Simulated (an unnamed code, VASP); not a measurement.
**Cross-check of Pt (ladder Pt chain) between VASP and the unnamed code**

Wanted: the spread between two codes on one cell, functional and k mesh. The structure shown is the start of the unnamed-code relaxation below; VASP solves that cell, so the two are compared at the walk's first step. Other levels of theory on this material are compared in a session of their own.

Calculated with the unnamed code; plane waves, with VASP 6.6.1 beside it; LDA, PBEsol and r2SCAN.

### 1. The starting structure

The cell holds 2 atoms: 2 Pt. Cell: a = 9.000 Å, b = 7.500 Å, c = 2.662 Å, α = 90.0°, β = 90.0°, γ = 90.0°. Vacuum lies along a and b. The structure's axis is c.

Structure file:

```cif
data_structure
_symmetry_space_group_name_H-M 'P 1'
_symmetry_Int_Tables_number 1
_cell_length_a 9.0000
_cell_length_b 7.5000
_cell_length_c 2.6615
_cell_angle_alpha 90.000
_cell_angle_beta 90.000
_cell_angle_gamma 90.000
_cell_volume 179.65
loop_
_atom_site_label
_atom_site_type_symbol
_atom_site_fract_x
_atom_site_fract_y
_atom_site_fract_z
_atom_site_occupancy
Pt1 Pt 0.37367 0.50000 0.00000 1
Pt2 Pt 0.62633 0.50000 0.50000 1
```

### 2. The unnamed code: relaxation, LDA

The unnamed code runs on its default PAW (the set named soft_2) files.

The two programs are compared at the cell with which this relaxation starts, whose forces are those of its first step.

Input file input.yaml:

```yaml
crystal:
  lattice:
    - [9.0, 0.0, 0.0]
    - [0.0, 7.5, 0.0]
    - [0.0, 0.0, 2.66152]
  atoms:
    - { symbol: Pt, position: [0.373671111, 0.5, 0.0], spin: 0.6 }
    - { symbol: Pt, position: [0.626328889, 0.5, 0.5], spin: 0.6 }
magnetization:
  spin_polarized: true
kpoints:
  mp_grid: { grid: [1, 1, 31] }
scf:
  occupations: { method: fermi_dirac, width: 0.05 }
hamiltonian:
  xc: lda
relax:
  cell: { fix: [a, b, alpha, beta, gamma] }
  max_steps: 60
```

Command:

```bash
$ dft run input.yaml --threads 4 --pin off --max-ram 8192MiB --backend cpu --events-out ev --progress --plain --runs-dir out
```

Numbers of over 12 decimals in the logs are rounded to 6 here.

Output:

```text
Engine: dft, aarch64-unknown-linux-gnu
Pseudopotentials: kind: paw
Pseudopotential: Pt, paw, valence charge 18, recommended cutoff 420 eV (normal), Pt.paw
Functional definition: SPW92
  exchange = slater_x
  correlation = pw_c
Crystal: 2 atoms, lattice volume = 179.653 Å³
Basis set: ecut = 420 eV, 3567 PW (Γ)
Bands: 23, of which v1, the nominal top of the filled ones, is band 18 counted from 1 (17 counted from 0)
Symmetry: 8 space group operations
Space group: Pmma (ITA 51), of the structure as read, at distance tolerance 5.6e-5 Å
Magnetic group: BNS 51.289 (UNI 387), of the structure as read, at distance tolerance 5.6e-5 Å
k-points: 16 of 31
Non-local potential: Pt, projectors of the file, l = 0: 3, l = 1: 2, l = 2: 2, l = 3: 1
PAW form: soft (Blöchl's): semilocal exchange-correlation on the pseudo side does not see the compensation charge
PAW frozen core: Pt, regenerated for the run's functional, and the local potential with it (the file was generated under x = pbe(κ = 0.804, μ = 0.219515), c = pbe(β = 0.066725))
PAW one-centre angular grid: Pt, 590 points (default); XC on 64 Gauss nodes
Initial density: superposition of atomic densities (neutral atoms: chi_scale 0, normalization atom)
Starting moments: Σ|m| = 1.2 μB on 2 of 2 sites
Initial wavefunctions: pseudopotential atomic-orbital guess
Functional: x = slater, c = lda
SCF iter   1: F=—  HF=-24484.714880 eV  |F-HF|=—  |Δ(HF+E_count)|=         —  Δρ=1.63e-2 (↑1.63e-2 ↓1.59e-2)  dr2=2.01e0  dr2_m=2.79e-2  M=0.896 μB ∫|m|=0.913 μB  β_m=0.30  ethr=3.10e-3  ⟨swp⟩=6.1  Hψ=3392  notcnv=0
Mixer restart at iter 1: flushing history
preconditioner: auto → LDOS  [metal: Δε(μ)=0.008 eV  Ē_g=6.019 eV  σ=0.050 eV  W_gap=0.04  n_scr=20 (ndim 8)  ℏωp=12.4 eV  f_vac=0.652  D(μ)=6.14/eV (n_scr^D=36)]
spin=Collinear: LDOS preconditioning applied to the charge; magnetization (m = ρ↑ − ρ↓) channel mixes plain (no charge-response kernel on spin).
SCF iter   2: F=—  HF=-24484.440682 eV  |F-HF|=—  |Δ(HF+E_count)|=   2.74e-1  Δρ=9.50e-3 (↑9.50e-3 ↓9.16e-3)  dr2=4.77e-1  dr2_m=1.65e-2  M=0.882 μB ∫|m|=0.894 μB  β_m=0.44  ethr=3.10e-3  ⟨swp⟩=2.0  Hψ=1445  notcnv=0  defer=6
SCF iter   3: F=—  HF=-24484.509549 eV  |F-HF|=—  |Δ(HF+E_count)|=   6.89e-2  Δρ=3.07e-3 (↑3.02e-3 ↓3.07e-3)  dr2=2.40e-2  dr2_m=2.99e-3  M=0.857 μB ∫|m|=0.865 μB  β_m=0.56  ethr=1.33e-3  ⟨swp⟩=2.1  Hψ=1204  notcnv=0  defer=6
SCF iter   4: F=—  HF=-24484.554235 eV  |F-HF|=—  |Δ(HF+E_count)|=         —  Δρ=3.23e-3 (↑3.23e-3 ↓3.17e-3)  dr2=4.12e-3  dr2_m=1.51e-2  M=0.625 μB ∫|m|=0.630 μB  β_m=0.56  ethr=6.68e-5  ⟨swp⟩=2.3  Hψ=1397  notcnv=0  defer=6
Mixer restart at iter 4: flushing history
SCF iter   5: F=—  HF=-24484.554468 eV  |F-HF|=—  |Δ(HF+E_count)|=   2.33e-4  Δρ=1.75e-3 (↑1.68e-3 ↓1.75e-3)  dr2=1.35e-3  dr2_m=4.36e-3  M=0.602 μB ∫|m|=0.606 μB  β_m=0.78  ethr=1.14e-5  ⟨swp⟩=1.6  Hψ=906  notcnv=0  defer=6
SCF iter   6: F=—  HF=-24484.554888 eV  |F-HF|=—  |Δ(HF+E_count)|=   4.20e-4  Δρ=2.81e-4 (↑1.67e-4 ↓2.81e-4)  dr2=9.30e-5  dr2_m=7.00e-5  M=0.561 μB ∫|m|=0.563 μB  β_m=0.89  ethr=3.74e-6  ⟨swp⟩=2.4  Hψ=1274  notcnv=0  defer=6
SCF iter   7: F=—  HF=-24484.554905 eV  |F-HF|=—  |Δ(HF+E_count)|=   1.75e-5  Δρ=6.21e-5 (↑4.60e-5 ↓6.21e-5)  dr2=1.75e-5  dr2_m=5.54e-7  M=0.553 μB ∫|m|=0.555 μB  β_m=0.81  ethr=2.58e-7  ⟨swp⟩=2.5  Hψ=1219  notcnv=0  defer=6
SCF iter   8: F=—  HF=-24484.554905 eV  |F-HF|=—  |Δ(HF+E_count)|=   1.80e-7  Δρ=2.28e-5 (↑1.95e-5 ↓2.28e-5)  dr2=3.93e-6  dr2_m=2.47e-7  M=0.549 μB ∫|m|=0.551 μB  β_m=0.70  ethr=4.87e-8  ⟨swp⟩=2.0  Hψ=1061  notcnv=0  defer=6
SCF iter   9: F=—  HF=-24484.554905 eV  |F-HF|=—  |Δ(HF+E_count)|=   3.03e-8  Δρ=1.37e-5 (↑6.09e-6 ↓1.37e-5)  dr2=1.64e-7  dr2_m=1.16e-7  M=0.549 μB ∫|m|=0.551 μB  β_m=0.85  ethr=1.09e-8  ⟨swp⟩=2.0  Hψ=1059  notcnv=0  defer=6
SCF iter  10: F=—  HF=-24484.554906 eV  |F-HF|=—  |Δ(HF+E_count)|=   5.02e-7  Δρ=4.45e-6 (↑2.32e-6 ↓4.45e-6)  dr2=4.93e-8  dr2_m=1.17e-8  M=0.549 μB ∫|m|=0.551 μB  β_m=0.91  ethr=4.56e-10  ⟨swp⟩=2.0  Hψ=1171  notcnv=0  defer=6
SCF iter  11: F=—  HF=-24484.554906 eV  |F-HF|=—  |Δ(HF+E_count)|=   2.35e-8  Δρ=7.68e-7 (↑7.07e-7 ↓7.68e-7)  dr2=3.25e-10  dr2_m=8.02e-10  M=0.549 μB ∫|m|=0.551 μB  β_m=0.96  ethr=1.37e-10  ⟨swp⟩=2.5  Hψ=1195  notcnv=0  defer=6
SCF iter  12: F=-24484.554906 eV  HF=-24484.554906 eV  |F-HF|=6.55e-11  |Δ(HF+E_count)|=  8.15e-10  Δρ=3.60e-7 (↑1.68e-7 ↓3.60e-7)  dr2=1.52e-10  dr2_m=6.24e-11  M=0.549 μB ∫|m|=0.551 μB  ethr=1.00e-12  ⟨swp⟩=1.0  Hψ=2315  notcnv=0
SCF 1 converged in 12 iterations: F = -24484.554906 eV  dr2 = 1.52e-10
  greatest PAW one-centre occupation: 1.000 electrons in one spin orbital (limit 2), on the Pt atom at site 1 (counted from 0), in its partial waves of l = 0
[...]
the starting moments were not kept: the SCF closed with an absolute magnetisation of 2.3e-5 μB, where they sum to 1.2 μB in size (2 sites). That is at most 0.1 of that sum. Measured as dr2_m measures the in/out step, that magnetisation stands 8.8e-11 eV from none, at or under the dr2_threshold of 2.0e-7 eV: it is no larger than a step whose dr2_m would equal this threshold.
SCF 5 converged in 8 iterations: F = -24485.040588 eV  dr2 = 7.65e-10
relax step   5: F+E_penalty+E_count = -24485.04058827 eV  Δ(F+E_penalty+E_count) = -3.452e-2 eV  max|allowed force component| = 1.521e-2 eV/Å  Δτ_max = 0.0360 Å  P = -0.060 GPa  Ω = 163.607 Å³  energy of the carried Pulay correction = +7.850e-4 eV  fix = [a, b, alpha, beta, gamma]  reactions: a -0.054, b -0.125 GPa  (8 SCF iters, dr2 threshold 2.00e-7 eV, accepted)
[...]
relax step   6: F+E_penalty+E_count = -24485.04059791 eV  Δ(F+E_penalty+E_count) = -9.641e-6 eV  max|allowed force component| = 2.990e-3 eV/Å  Δτ_max = 0.0009 Å  P = -0.045 GPa  Ω = 163.625 Å³  energy of the carried Pulay correction = +7.840e-4 eV  fix = [a, b, alpha, beta, gamma]  reactions: a -0.013, b -0.124 GPa  (6 SCF iters, dr2 threshold 1.45e-8 eV, accepted)
[...]
relax step   7: F+E_penalty+E_count = -24485.03904322 eV  Δ(F+E_penalty+E_count) = +1.555e-3 eV  max|allowed force component| = 3.184e-3 eV/Å  Δτ_max = 0.0000 Å  P = -0.043 GPa  Ω = 163.625 Å³  fix = [a, b, alpha, beta, gamma]  reactions: a -0.011, b -0.126 GPa  stress off target by 7.98e-3 GPa on what of the cell is left free  SCF on the basis re-selected at this cell (its energy is not comparable with the rows above)  (8 SCF iters)
basis re-selected at this cell: Δ(F+E_penalty+E_count) = +1.555e-3 eV, ΔP = +0.002 GPa vs the last step (what re-selecting the basis moved, of the pressure what is left beyond the Pulay correction that the steps carried, after the strain that the cell walked since its last selection, with what the two solves' SCF thresholds leave and, on support functions, any second-order correction that the steps lacked; it is no m [...]
SCF converged after 8 iterations
Magnetization: -0.0000 μB (18.0000 up, 18.0000 down)
Absolute magnetization: 0.0000 μB (∫|ρ↑−ρ↓|, with the PAW one-centre terms)
Spin contamination: 0.0000 ħ² per cell (⟨S²⟩ above its minimum at these occupations)
Per-site moments (μB) at R_I (Å): [(-1.3437301131852905e-8, 0.999933), (-1.343730113702873e-8, 0.999933)]
Free energy (F): -24485.039043 eV
Harris-Foulkes:  -24485.039043 eV  (|F-HF|=3.64e-12)
Internal energy: -24485.007848 eV  (E = F + TS)
E sigma→0 (E₀):  -24485.023446 eV
Entropy (-TS):   -0.031195 eV (-15.598 meV/atom)
Fermi energy:    -0.858422 eV
--- Per-component energies (eV) ---
  E_band       = -1091.305606
  E_kinetic    = 1276.364329
  E_local      = -12081.631949  (includes V_loc(G=0)·N_el)
  E_nonlocal   = 417.256872
  E_hartree    = 5245.010680
  E_xc         = -515.941647
  E_vxc        = -599.111968  (∫ρ·V_xc dr)
  E_paw        = -18357.541409  (= ΣΔE_a)
  E_vpaw       = -594.204500  (= ΣTr[D̂ρ^β])
  E_aug_tail   = 0.000344  (compensation charges beyond the density's cutoff)
  E_ewald      = -469.452806
  E_core_change = 0.927739  (= ΣΔE_core)
  E_smearing   = -0.031195  (= −TS)
  E_closure    = 0.000000  (closes the sum)
  Σ components = -24485.039043   (vs F -24485.039043, Δ=0.00e0)
--- Forces (eV/Å), atoms counted from 1 ---
  atom   1  Pt    -0.00318434     0.00000000     0.00000000
  atom   2  Pt     0.00318434    -0.00000000    -0.00000000
  max |Σ_I F_I| component: 0.00e0 eV/Å
--- Stress (GPa, compression-positive) ---
       -0.011426       0.000000       0.000000
        0.000000      -0.126044       0.000000
        0.000000       0.000000       0.007984
  P = ⅓ Tr σ = -0.0432 GPa (-0.432 kbar)
--- Relaxed structure (6 steps of the walk, 6 accepted, 1 SCFs on fresh bases) ---
  F+E_penalty+E_count = -24485.03904322 eV   max|allowed force component| = 3.184e-3 eV/Å   (the final SCF, on the basis selected at the relaxed cell)
  cell:  # Å, volume = 163.6254 Å³
    - [9.0, 0, 0]
    - [0, 7.5, 0]
    - [0, 0, 2.424080]
  atoms:
    - { symbol: Pt, position: [0.372781, 0.5, 0] }
    - { symbol: Pt, position: [0.627219, 0.5, 0.500000] }
```

Wall time 18 s (4 threads of Arm Neoverse V1, shared host).

The column dr2 measures how far the density is from self-consistency, as an energy; F and HF (Harris–Foulkes) agree once it is small.

### 3. VASP: single point, LDA, start cell

The same cell, functional (in two slightly different forms), mesh and smearing now go to VASP, with its own data sets.

Lines of VASP's logs that name or quote its potential files are left out.

Input file INCAR:

```
SYSTEM = Pt
PREC = Accurate
ENCUT = 400
EDIFF = 1E-06
NELM = 200
ISMEAR = -1
SIGMA = 0.05
LREAL = .FALSE.
ALGO = Normal
GGA = PW92
NBANDS = 17
ISPIN = 2
MAGMOM = -0 -0
LASPH = .TRUE.
LMAXMIX = 4
LORBIT = 11
LWAVE = .FALSE.
LCHARG = .FALSE.
ISIF = 2
GGA_COMPAT = .FALSE.
KPAR = 2
```

Input file POSCAR:

```
Pt
1.0
    9.0000000000      0.0000000000      0.0000000000
    0.0000000000      7.5000000000      0.0000000000
    0.0000000000      0.0000000000      2.6615200000
Pt
2
Direct
    0.3736711111      0.5000000000      0.0000000000
    0.6263288889      0.5000000000      0.5000000000
```

Input file KPOINTS:

```
Automatic mesh
0
Gamma
1 1 31
0 0 0
```

PAW data sets: Pt (LDA family, release 64).

Command:

```bash
$ mpirun -np 2 vasp_std
```

Output:

```text
[banner, memory and clock lines left out]
running    2 mpi-ranks, on    1 nodes
 distrk:  each k-point on    1 cores,    2 groups
 distr:  one band on    1 cores,    1 groups

 POSCAR found type information on POSCAR Pt
 POSCAR found :  1 types and       2 ions
|                                                                             |
|               ----> ADVICE to this user running VASP <----                  |
|                                                                             |
|     You enforced a specific xc type in the INCAR file but a different       |
|     [... a line on the potential file left out ...]
|     I HOPE YOU KNOW WHAT YOU ARE DOING!                                     |
|                                                                             |

 LDA part: xc-table for (Slater(with rela. corr.)+PW92), standard interpolation
 POSCAR, INCAR and KPOINTS ok, starting setup
 FFT: planning ... GRIDC
 FFT: planning ... GRID_SOFT
 FFT: planning ... GRID
 WAVECAR not read
 entering main loop
       N       E                     dE             d eps       ncg     rms          rms(c)
DAV:   1     0.101030927203E+03    0.10103E+03   -0.61467E+03  1088   0.720E+02
DAV:   2    -0.427809029120E+01   -0.10531E+03   -0.96287E+02  1500   0.146E+02
DAV:   3    -0.103569776072E+02   -0.60789E+01   -0.58329E+01  1235   0.400E+01
DAV:   4    -0.104165778840E+02   -0.59600E-01   -0.59521E-01  1281   0.433E+00
DAV:   5    -0.104175988474E+02   -0.10210E-02   -0.10209E-02  1248   0.552E-01    0.892E+00
DAV:   6    -0.966091657055E+01    0.75668E+00   -0.19316E+00  1122   0.859E+00    0.502E+00
DAV:   7    -0.959645535284E+01    0.64461E-01   -0.13355E-01  1120   0.183E+00    0.221E+00
DAV:   8    -0.958884980782E+01    0.76055E-02   -0.85674E-03  1219   0.619E-01    0.507E-01
DAV:   9    -0.958890123312E+01   -0.51425E-04   -0.20504E-03  1142   0.275E-01    0.103E-01
DAV:  10    -0.958998202650E+01   -0.10808E-02   -0.32010E-04  1218   0.112E-01    0.437E-02
DAV:  11    -0.959245473163E+01   -0.24727E-02   -0.72022E-04  1135   0.997E-02    0.470E-02
DAV:  12    -0.959333697911E+01   -0.88225E-03   -0.21079E-04  1184   0.555E-02    0.226E-02
DAV:  13    -0.959351930334E+01   -0.18232E-03   -0.22291E-05  1123   0.176E-02    0.114E-02
DAV:  14    -0.959364139655E+01   -0.12209E-03   -0.17867E-05  1099   0.137E-02    0.289E-03
DAV:  15    -0.959367079559E+01   -0.29399E-04   -0.38135E-06  1084   0.605E-03    0.244E-03
DAV:  16    -0.959367609485E+01   -0.52993E-05   -0.59265E-07  1049   0.228E-03    0.130E-03
DAV:  17    -0.959367756496E+01   -0.14701E-05   -0.18894E-07   875   0.143E-03    0.130E-03
DAV:  18    -0.959367786619E+01   -0.30122E-06   -0.50941E-08   858   0.805E-04
   1 F= -.95936779E+01 E0= -.95601478E+01  d E =-.670602E-01  mag=     0.0013
```

OUTCAR, selected parts (step 3):

```text
ion  position               nearest neighbor table
   1  0.374  0.500  0.000-   2 2.63   2 2.63
   2  0.626  0.500  0.500-   1 2.63   1 2.63

  LATTYP: Found a simple orthorhombic cell.
 ALAT       =     2.6615200000
 B/A-ratio  =     2.8179386215
 C/A-ratio  =     3.3815263458

 Subroutine GETGRP returns: Found  8 space group operations
 (whereof  4 operations were pure point group operations)

The static configuration has the point symmetry C_2v.
 The point group associated with its full space group is D_2h.

 Found     16 irreducible k-points:

   k-points           NKPTS =     16   k-points in BZ     NKDIM =     16   number of bands    NBANDS=     17

   dimension x,y,z NGX =    60 NGY =   50 NGZ =   18
   dimension x,y,z NGXF=   120 NGYF=  100 NGZF=   36

   ENCUT  =  400.0 eV  29.40 Ry    5.42 a.u.  14.68 12.23  4.34*2*pi/ulx,y,z

   NELECT =      20.0000    total number of electrons

 k-points in reciprocal lattice and weights: Automatic mesh
   0.00000000  0.00000000  0.00000000       0.032
   0.00000000  0.00000000  0.03225806       0.065
   0.00000000  0.00000000  0.06451613       0.065
   0.00000000  0.00000000  0.09677419       0.065
   0.00000000  0.00000000  0.12903226       0.065
   0.00000000  0.00000000  0.16129032       0.065
   0.00000000  0.00000000  0.19354839       0.065
   0.00000000  0.00000000  0.22580645       0.065
   0.00000000  0.00000000  0.25806452       0.065
[...]
0.00000000  0.00000000  0.45161290       0.065
   0.00000000  0.00000000  0.48387097       0.065

 average (electrostatic) potential at core
       1 -76.1564       2 -76.1564

 E-fermi :  -3.3199

 spin component 1
 k-point     1 :       0.0000    0.0000    0.0000
  band No.  band energies     occupation
    ...
      4      -5.7161      1.00000
      5      -4.8049      1.00000
      6      -4.7779      1.00000
      7      -3.9445      1.00000
      8      -3.7787      0.99990
      9      -3.3153      0.47703
     10      -3.2784      0.30352
     11      -2.8961      0.00021
     12      -2.5116      0.00000
     13      -0.3745      0.00000
    ...

 k-point     2 :       0.0000    0.0000    0.0323
  band No.  band energies     occupation
    ...
      5      -4.8667      1.00000
      6      -4.7682      1.00000
      7      -3.9337      1.00000
      8      -3.8034      0.99994
      9      -3.3240      0.52015
     10      -3.2242      0.12840
     11      -2.9535      0.00066
     12      -2.5865      0.00000
     13      -0.2894      0.00000
     14      -0.2421      0.00000
    ...

 k-point     3 :       0.0000    0.0000    0.0645
  band No.  band energies     occupation
    ...
      5      -5.0268      1.00000
      6      -4.7391      1.00000
      7      -3.9074      0.99999
      8      -3.8804      0.99999
      9      -3.3438      0.61702
     10      -3.1093      0.01460
     11      -3.0795      0.00810
     12      -2.7776      0.00002
     13      -0.0655      0.00000
     14      -0.0652      0.00000
    ...

 k-point     4 :       0.0000    0.0000    0.0968
  band No.  band energies     occupation
    ...
      6      -4.6911      1.00000
      7      -4.0122      1.00000
      8      -3.8730      0.99998
      9      -3.3636      0.70550
     10      -3.3281      0.54089
     11      -3.0232      0.00264
     12      -2.8785      0.00015
     13       0.1935      0.00000
     14       0.2412      0.00000
     15       2.8629      0.00000
    ...

 k-point     5 :       0.0000    0.0000    0.1290
  band No.  band energies     occupation
    ...
      6      -4.6249      1.00000
      7      -4.1925      1.00000
      8      -3.8325      0.99996
      9      -3.5756      0.99402
     10      -3.3779      0.76134
     11      -3.2742      0.28628
     12      -2.6461      0.00000
     13       0.5070      0.00000
     14       0.5921      0.00000
     15       3.0650      0.00000
    ...

 k-point     6 :       0.0000    0.0000    0.1613
  band No.  band energies     occupation
    ...
      7      -4.4077      1.00000
      8      -3.8241      0.99996
      9      -3.7871      0.99991
     10      -3.4974      0.97208
     11      -3.3877      0.79492
     12      -2.3951      0.00000
     13       0.8584      0.00000
     14       0.9675      0.00000
     15       3.3082      0.00000
     16       3.3114      0.00000
    ...

  Total       -3.2061881     -0.1647265     -8.6553280      0.0000000      0.0000000      0.0000000
  in kB      -28.5934176     -1.4690634    -77.1899224      0.0000000      0.0000000      0.0000000
  external PRESSURE =     -35.7508011 kB  Pullay stress =       0.0000000 kB

  energy-cutoff  :      400.00
  volume of cell :      179.65
      direct lattice vectors                 reciprocal lattice vectors
     9.000000000  0.000000000  0.000000000     0.111111111  0.000000000  0.000000000
     0.000000000  7.500000000  0.000000000     0.000000000  0.133333333  0.000000000
     0.000000000  0.000000000  2.661520000     0.000000000  0.000000000  0.375725150

 POSITION                                       TOTAL-FORCE (eV/Angst)
 -----------------------------------------------------------------------------------
      3.36304      3.75000      0.00000         1.335662      0.000000      0.000000
      5.63696      3.75000      1.33076        -1.335662      0.000000      0.000000
 -----------------------------------------------------------------------------------
    total drift:                                0.000000     -0.000000      0.000000

  FREE ENERGIE OF THE ION-ELECTRON SYSTEM (eV)
  ---------------------------------------------------
  free  energy   TOTEN  =        -9.5936778662 eV

  energy  without entropy=       -9.5266176877  energy(sigma->0) =       -9.56014778

 total charge
# of ion       s       p       d       tot
------------------------------------------
    1        0.657   0.267   8.041   8.965
    2        0.657   0.267   8.041   8.965
--------------------------------------------------
tot          1.314   0.534  16.082  17.930

 magnetization (x)
# of ion       s       p       d       tot
------------------------------------------
    1        0.000   0.000   0.001   0.001
    2        0.000   0.000   0.001   0.001
--------------------------------------------------
tot          0.000   0.000   0.002   0.002

[... 6 further parts left out ...]
```

### 4. Differences

Known differences besides the potentials themselves: the data sets hold 36 valence electrons in the unnamed code (on its default PAW (the set named soft_2) files) and 20 in VASP; the cutoff is 420 eV in the unnamed code and 400 eV in VASP; VASP's log shows a relativistic correction to its local exchange, the unnamed code's none. Total energies have different zeros and are not compared.

Forces (eV/Å; atoms numbered as in POSCAR):

```csv
atom,"unnamed code x, y, z","VASP x, y, z"
Pt1,"1.390, 0.000, 0.000","1.336, 0.000, 0.000"
Pt2,"-1.390, 0.000, 0.000","-1.336, 0.000, 0.000"
```

The forces differ by 31 meV/Å r.m.s., which is 4.1 % of the r.m.s. force of 0.771 eV/Å (both taken over all components). At the cell compared the moments add up to 0.55 μB in the unnamed code and 0.00 μB in VASP, so unlike magnetic states are compared.

[end of part 1 of 2]

[Lines on the potential files, build, host, timing and source positions are cut from VASP's logs without a mark.]

[Logs are printed without paths, hosts, clocks, repeated set-up lines and the standing remarks that a program may print on its own settings, such as how far it seeks lower states.]

[Hosts, paths, dates, database ids (printed as entryN), source tags and the programs' standing remarks are cut or masked in the printed files.]

[VASP runs that did not converge can be left out without a line of their own.]
